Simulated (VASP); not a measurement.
Input of a VASP 6.6.1 run:

The input INCAR:

```
PREC = Accurate ; ENCUT = 520
EDIFF = 1E-7 ; ISMEAR = 0
SIGMA = 0.05 ; LREAL = F
LASPH = T ; NELM = 100
ALGO = Normal ; ISIF = 2
LWAVE = F ; LCHARG = F
ISPIN = 2 ; MAGMOM = 1 -1 0 0 0 0
LORBIT = 11 ; LMAXMIX = 4
LDAU = T ; LDAUTYPE = 2
LDAUL = 2 -1 ; LDAUU = 6 0
LDAUJ = 0 0 ; LDAUPRINT = 1
GGA = CA ; NBANDS = 41
```

Contents of KPOINTS:

```
Automatic mesh
0
Gamma
  7 7 7
```

POSCAR

```
RuF2
1.0
    2.4087449400      2.4087449400      4.8174898800
    2.4087449400     -2.4087449400      0.0000000000
    2.4087449400      2.4087449400      0.0000000000
Ru F
2 4
Direct
    0.0000000000      0.0000000000      0.0000000000
    0.5000000000      0.5000000000      0.0000000000
    0.2500000000      0.0000000000      0.2500000000
    0.7500000000      0.5000000000      0.2500000000
    0.7500000000      0.0000000000      0.7500000000
    0.2500000000      0.5000000000      0.7500000000
```

Potentials or basis: VASP PAW LDA potentials, release 64 (Ru_pv, F).

Run with:

```console
$ cat potpaw_LDA.64/Ru_pv/POTCAR potpaw_LDA.64/F/POTCAR > POTCAR
$ mpirun -np 1 vasp_std > vasp.out
```

Question: What does it give for the band gap on the k mesh?

Answer: None (metal or under the smearing width).

Question: What does it give for the pressure?

Answer: 54.0 GPa.

Eigenvalues of the final occupation matrices:
```csv
site,spin,trace,eigenvalues
site 1 d,1,4.02,0.61 0.61 0.91 0.91 0.97
site 1 d,2,2.18,0.13 0.13 0.13 0.88 0.90
site 2 d,1,2.18,0.13 0.13 0.13 0.88 0.90
site 2 d,2,4.02,0.61 0.61 0.91 0.91 0.97
```

Caveat: the pressure on the cell as given is tens of GPa. The state reached can hang on the start; a lower one may exist.

Cost: the LDA+U single point behind this (6 atoms in its input) took 4.9 min of wall time on one MPI rank of Intel Xeon Platinum 8259CL (Skylake/Cascade Lake). The host was shared, so the time is rough.
